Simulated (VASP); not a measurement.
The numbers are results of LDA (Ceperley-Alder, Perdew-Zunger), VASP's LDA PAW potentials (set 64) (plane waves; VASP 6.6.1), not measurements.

Input for VASP

### INCAR
```
SYSTEM = TaSe2
PREC = Accurate
ENCUT = 400
EDIFF = 1E-6
NELM = 100
ALGO = Normal
LREAL = .FALSE.
LASPH = .TRUE.
ISMEAR = 1
SIGMA = 0.1
LMAXMIX = 6
LWAVE = .FALSE.
LCHARG = .FALSE.
IBRION = 2
ISIF = 3
NSW = 60
EDIFFG = -0.02
```

**POSCAR**
```
TaSe2
1.0
  1.6846511991   0.9726335393   6.2779091132
 -1.6846511991   0.9726335393   6.2779091132
  0.0000000000  -1.9452679861   6.2779091055
Ta Se
1 2
Cart
  0.0000000000   0.0000000000   0.0000000000
  0.0000000000  -0.0000002213   4.5927829047
  0.0000000000  -0.0000006862  14.2409444272
```

File KPOINTS:
```
Automatic mesh
0
Gamma
10 10 10
0 0 0
```

POTCAR, in this order: Ta_pv Se (LDA.64 set). Program: vasp_std.

Output of the run:

OSZICAR:
```
       N       E                     dE             d eps       ncg     rms          rms(c)
DAV:   1     0.123098744804E+03    0.12310E+03   -0.10092E+04  3560   0.111E+03
DAV:   2    -0.195090996688E+02   -0.14261E+03   -0.14102E+03  4593   0.276E+02
DAV:   3    -0.245913430223E+02   -0.50822E+01   -0.50314E+01  4558   0.516E+01
DAV:   4    -0.246410748527E+02   -0.49732E-01   -0.49677E-01  4423   0.522E+00
DAV:   5    -0.246416618912E+02   -0.58704E-03   -0.58689E-03  4683   0.520E-01    0.165E+01
DAV:   6    -0.237563973454E+02    0.88526E+00   -0.57879E+00  4126   0.143E+01    0.776E+00
DAV:   7    -0.236085031357E+02    0.14789E+00   -0.14298E+00  3915   0.590E+00    0.379E+00
DAV:   8    -0.235662228074E+02    0.42280E-01   -0.19691E-01  4425   0.304E+00    0.534E-01
DAV:   9    -0.235646834783E+02    0.15393E-02   -0.11253E-02  4654   0.660E-01    0.182E-01
DAV:  10    -0.235643738382E+02    0.30964E-03   -0.31409E-03  4330   0.400E-01    0.598E-02
DAV:  11    -0.235643681263E+02    0.57119E-05   -0.32814E-04  4301   0.117E-01    0.333E-02
DAV:  12    -0.235643646261E+02    0.35003E-05   -0.70839E-05  4404   0.585E-02    0.630E-03
DAV:  13    -0.235643638301E+02    0.79592E-06   -0.52888E-06  3823   0.168E-02
   1 F= -.23564364E+02 E0= -.23564277E+02  d E =-.235644E+02
       N       E                     dE             d eps       ncg     rms          rms(c)
DAV:   1    -0.235764682833E+02   -0.12104E-01   -0.42999E-01  3606   0.530E+00    0.453E-01
DAV:   2    -0.235704056899E+02    0.60626E-02   -0.23663E-02  4636   0.974E-01    0.223E-01
DAV:   3    -0.235690209281E+02    0.13848E-02   -0.51764E-03  4192   0.536E-01    0.116E-01
DAV:   4    -0.235687548397E+02    0.26609E-03   -0.86957E-04  4579   0.187E-01    0.755E-02
DAV:   5    -0.235687444233E+02    0.10416E-04   -0.97610E-05  4026   0.592E-02    0.251E-02
DAV:   6    -0.235687425906E+02    0.18327E-05   -0.94257E-06  4517   0.213E-02    0.862E-03
DAV:   7    -0.235687423661E+02    0.22459E-06   -0.23787E-06  3470   0.101E-02
   2 F= -.23568742E+02 E0= -.23568719E+02  d E =-.437854E-02
       N       E                     dE             d eps       ncg     rms          rms(c)
DAV:   1    -0.235697383155E+02   -0.99572E-03   -0.40230E-02  3592   0.162E+00    0.139E-01
DAV:   2    -0.235691698852E+02    0.56843E-03   -0.22474E-03  4629   0.297E-01    0.683E-02
DAV:   3    -0.235690413653E+02    0.12852E-03   -0.47981E-04  4218   0.163E-01    0.353E-02
DAV:   4    -0.235690163551E+02    0.25010E-04   -0.80134E-05  4530   0.574E-02    0.230E-02
DAV:   5    -0.235690153315E+02    0.10235E-05   -0.92549E-06  3970   0.182E-02    0.757E-03
DAV:   6    -0.235690151545E+02    0.17698E-06   -0.78455E-07  2069   0.643E-03
   3 F= -.23569015E+02 E0= -.23569022E+02  d E =-.465132E-02
       N       E                     dE             d eps       ncg     rms          rms(c)
DAV:   1    -0.235800978688E+02   -0.11083E-01   -0.35263E-01  3774   0.589E+00    0.732E-01
DAV:   2    -0.235717305145E+02    0.83674E-02   -0.29785E-02  3755   0.133E+00    0.303E-01
DAV:   3    -0.235697593230E+02    0.19712E-02   -0.59637E-03  4169   0.446E-01    0.105E-01
DAV:   4    -0.235693470719E+02    0.41225E-03   -0.15481E-03  4110   0.312E-01    0.624E-02
DAV:   5    -0.235693446737E+02    0.23982E-05   -0.68483E-05  4909   0.671E-02    0.302E-02
DAV:   6    -0.235693431068E+02    0.15669E-05   -0.16706E-05  4518   0.233E-02    0.607E-03
DAV:   7    -0.235693427862E+02    0.32051E-06   -0.29379E-06  3455   0.119E-02
   4 F= -.23569343E+02 E0= -.23569381E+02  d E =-.327632E-03
       N       E                     dE             d eps       ncg     rms          rms(c)
DAV:   1    -0.235713825259E+02   -0.20394E-02   -0.57278E-02  3781   0.236E+00    0.296E-01
DAV:   2    -0.235700125891E+02    0.13699E-02   -0.47790E-03  3762   0.534E-01    0.122E-01
DAV:   3    -0.235696902984E+02    0.32229E-03   -0.95253E-04  4155   0.181E-01    0.420E-02
DAV:   4    -0.235696254276E+02    0.64871E-04   -0.24176E-04  4117   0.124E-01    0.257E-02
DAV:   5    -0.235696249388E+02    0.48880E-06   -0.10707E-05  4886   0.271E-02    0.117E-02
DAV:   6    -0.235696246833E+02    0.25551E-06   -0.22837E-06  2671   0.905E-03
   5 F= -.23569625E+02 E0= -.23569651E+02  d E =-.609529E-03
       N       E                     dE             d eps       ncg     rms          rms(c)
DAV:   1    -0.235725895875E+02   -0.29646E-02   -0.17339E-01  3480   0.297E+00    0.253E-01
DAV:   2    -0.235710521442E+02    0.15374E-02   -0.17386E-02  3639   0.880E-01    0.139E-01
DAV:   3    -0.235707538728E+02    0.29827E-03   -0.94259E-04  4423   0.181E-01    0.651E-02
DAV:   4    -0.235706419744E+02    0.11190E-03   -0.49157E-04  3865   0.137E-01    0.260E-02
DAV:   5    -0.235706412025E+02    0.77186E-06   -0.28867E-05  4565   0.316E-02    0.163E-02
DAV:   6    -0.235706409154E+02    0.28707E-06   -0.27514E-06  3275   0.961E-03
   6 F= -.23570641E+02 E0= -.23570677E+02  d E =-.101623E-02
       N       E                     dE             d eps       ncg     rms          rms(c)
DAV:   1    -0.235845520744E+02   -0.13911E-01   -0.11572E+00  3480   0.768E+00    0.660E-01
DAV:   2    -0.235743389363E+02    0.10213E-01   -0.11657E-01  3660   0.228E+00    0.360E-01
DAV:   3    -0.235723232843E+02    0.20157E-02   -0.63189E-03  4367   0.468E-01    0.171E-01
DAV:   4    -0.235715593283E+02    0.76396E-03   -0.34843E-03  3851   0.359E-01    0.676E-02
DAV:   5    -0.235715519441E+02    0.73842E-05   -0.20553E-04  4572   0.827E-02    0.429E-02
DAV:   6    -0.235715502463E+02    0.16977E-05   -0.18865E-05  4194   0.251E-02    0.166E-02
DAV:   7    -0.235715489760E+02    0.12704E-05   -0.62785E-06  4019   0.160E-02    0.428E-03
DAV:   8    -0.235715487849E+02    0.19111E-06   -0.18340E-06  2034   0.829E-03
   7 F= -.23571549E+02 E0= -.23571592E+02  d E =-.192410E-02
```

**OUTCAR**
```
------------------------ aborting loop because EDIFF is reached ----------------------------------------
  FORCE on cell =-STRESS in cart. coord.  units (eV):
  Direction    XX          YY          ZZ          XY          YZ          ZX
  --------------------------------------------------------------------------------------
  Total       -0.0138209     -0.0138209      0.0069824      0.0000000     -0.0000000      0.0000000
  in kB       -0.3504725     -0.3504725      0.1770621      0.0000000     -0.0000000      0.0000000
  external PRESSURE =      -0.1746276 kB  Pullay stress =       0.0000000 kB
  volume of cell :       63.18
      direct lattice vectors                 reciprocal lattice vectors
     1.696768688  0.979629570  6.335133745     0.294677762  0.170132282  0.052616630
    -1.696768688  0.979629570  6.335133745    -0.294677762  0.170132282  0.052616630
     0.000000000 -1.959260063  6.335133738     0.000000000 -0.340264564  0.052616605
  FREE ENERGIE OF THE ION-ELECTRON SYSTEM (eV)
  ---------------------------------------------------
  free  energy   TOTEN  =       -23.5715487849 eV

  energy  without entropy=      -23.5716776730  energy(sigma->0) =      -23.57159175

 reached required accuracy - stopping structural energy minimisation
```
(Selected blocks of OUTCAR.)

CONTCAR:
```
TaSe2
   1.00000000000000
     1.6967686881629691    0.9796295704279225    6.3351337450152361
    -1.6967686881629691    0.9796295704279225    6.3351337450152361
     0.0000000000000000   -1.9592600628815331    6.3351337384998017
  Ta              Se
     1     2
Direct
     0.0000000000000000    0.0000000000000000    0.0000000000000000
     0.2457755433578676    0.2457755433578676    0.2457755433563829
     0.7542244566421322    0.7542244566421322    0.7542244566436170
```

Energy and stress use the plane-wave basis of the starting cell.

The structure comes from a computed database's TaSe2 entry (R-3m); how it stands against other phases isn't given here. This run relaxes it. Symmetry was kept, so distortions that lower it aren't found. The start is the result of an earlier pass. The electron count is odd and the run is not spin-polarised, which forces a metal.
